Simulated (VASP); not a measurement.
All values below come from PBE GGA, VASP's PBE PAW potentials (set 64) (plane waves; VASP 6.6.1).

Input for VASP

**INCAR**
```
# general
SYSTEM  = TaC
PREC    = Accurate
ENCUT   = 520
LREAL   = .FALSE.
LASPH   = .TRUE.

# electronic loop
EDIFF   = 1E-6
NELM    = 100
ALGO    = Normal
LMAXMIX = 6

# smearing
ISMEAR  = 1
SIGMA   = 0.1

# functional
GGA     = PE

# ions
ISIF    = 2

# output
LWAVE   = .FALSE.
LCHARG  = .FALSE.
```

KPOINTS:
```
Automatic mesh
0
gamma
13 13 13
```

**POSCAR**
```
TaC
1
    0.0000000000     2.2582540000     2.2100860000
    2.2105670000     0.0000000000     2.2100860000
    2.2105670000     2.2582540000     0.0000000000
Ta C
1 1
Direct
  0.0000000000   0.0000000000   0.0000000000
  0.4823110000   0.5176890000   0.5176890000
```

POTCAR, in this order: Ta_pv C (PBE.64 set). Program: vasp_std.

Output

**OSZICAR**
```
       N       E                     dE             d eps       ncg     rms          rms(c)
DAV:   1     0.782814789355E+02    0.78281E+02   -0.82850E+03  7546   0.133E+03
DAV:   2    -0.223804207452E+02   -0.10066E+03   -0.96696E+02  8658   0.319E+02
DAV:   3    -0.255789871520E+02   -0.31986E+01   -0.31337E+01  9585   0.512E+01
DAV:   4    -0.256221703893E+02   -0.43183E-01   -0.43054E-01  8800   0.565E+00
DAV:   5    -0.256228921105E+02   -0.72172E-03   -0.72144E-03  9683   0.581E-01    0.255E+01
DAV:   6    -0.222192917022E+02    0.34036E+01   -0.16132E+01  8232   0.321E+01    0.984E+00
DAV:   7    -0.221673680234E+02    0.51924E-01   -0.32237E-01  8696   0.523E+00    0.595E+00
DAV:   8    -0.221431715581E+02    0.24196E-01   -0.65880E-02  8278   0.248E+00    0.404E-01
DAV:   9    -0.221419369126E+02    0.12346E-02   -0.10655E-02  8653   0.683E-01    0.193E-01
DAV:  10    -0.221417189785E+02    0.21793E-03   -0.16315E-03  8516   0.380E-01    0.312E-02
DAV:  11    -0.221417061331E+02    0.12845E-04   -0.60317E-05  8942   0.851E-02    0.183E-02
DAV:  12    -0.221417038391E+02    0.22941E-05   -0.68316E-06  8823   0.274E-02    0.709E-03
DAV:  13    -0.221417035823E+02    0.25672E-06   -0.22120E-07  4208   0.598E-03
   1 F= -.22141704E+02 E0= -.22141739E+02  d E =0.106672E-03
```

OUTCAR:
```
------------------------ aborting loop because EDIFF is reached ----------------------------------------
  FORCE on cell =-STRESS in cart. coord.  units (eV):
  Direction    XX          YY          ZZ          XY          YZ          ZX
  --------------------------------------------------------------------------------------
  Total        1.9742066     -0.5124254      1.5278379      0.0000000      0.0000000      0.0000000
  in kB      143.3466514    -37.2070783    110.9359267      0.0000000      0.0000000      0.0000000
  external PRESSURE =      72.3584999 kB  Pullay stress =       0.0000000 kB
  volume of cell :       22.07
      direct lattice vectors                 reciprocal lattice vectors
     0.000000000  2.258254000  2.210086000    -0.226186313  0.221409992  0.226235540
     2.210567000  0.000000000  2.210086000     0.226186313 -0.221409992  0.226235540
     2.210567000  2.258254000  0.000000000     0.226186313  0.221409992 -0.226235540
  FREE ENERGIE OF THE ION-ELECTRON SYSTEM (eV)
  ---------------------------------------------------
  free  energy   TOTEN  =       -22.1417035823 eV

  energy  without entropy=      -22.1418102543  energy(sigma->0) =      -22.14173914
```
(Selected blocks of OUTCAR.)

File OUTCAR:
```
 val. band max:        8.3753643416   @ k =   0.3077  -0.0000   0.0769

 cond. band min:       8.4190375191   @ k =  -0.2308   0.0769   0.1538


 Fermi energy:         8.4158514284

 k-point     1 :       0.0000    0.0000    0.0000
  band No.  band energies     occupation
      1     -26.6586      2.00000
      2     -26.6418      2.00000
      3     -26.6329      2.00000
      4      -6.4138      2.00000
      5       6.6643      2.00000
      6       6.8721      2.00000
      7       7.1698      2.00000
      8       7.6000      2.00000
      9       8.1718      2.00301
     10       8.2457      2.03696
     11       8.9592     -0.00000

 k-point     2 :       0.0769   -0.0000   -0.0000
  band No.  band energies     occupation
      1     -26.6909      2.00000
      2     -26.6551      2.00000
      3     -26.6400      2.00000
      4      -6.2462      2.00000
      5       6.0252      2.00000
      6       6.4164      2.00000
      7       6.7818      2.00000
      8       7.5163      2.00000
      9       7.7027      2.00000
     10       8.4385      0.62789
     11      10.1335     -0.00000

 k-point     3 :       0.1538   -0.0000   -0.0000
  band No.  band energies     occupation
      1     -26.8083      2.00000
      2     -26.6710      2.00000
      3     -26.6507      2.00000
      4      -5.7632      2.00000
      5       4.7842      2.00000
      6       5.4274      2.00000
      7       5.6522      2.00000
      8       7.8987      2.00000
      9       7.9675      2.00000
     10       8.8793     -0.00000
     11      11.8178      0.00000

 k-point     4 :       0.2308    0.0000   -0.0000
  band No.  band energies     occupation
      1     -26.9724      2.00000
      2     -26.6910      2.00000
      3     -26.6652      2.00000
      4      -5.0197      2.00000
      5       3.4490      2.00000
      6       4.4657      2.00000
      7       4.6090      2.00000
      8       8.6065     -0.02138
      9       8.6405     -0.00666
...
```

Unless said otherwise, spin-orbit coupling is left out, though it shifts the bands of the heavy elements here.

The compound is TaC in the rock salt structure. The cell was not relaxed at this level, atoms are displaced from their ideal sites. The electron count is odd and the run is not spin-polarised, which forces a metal.
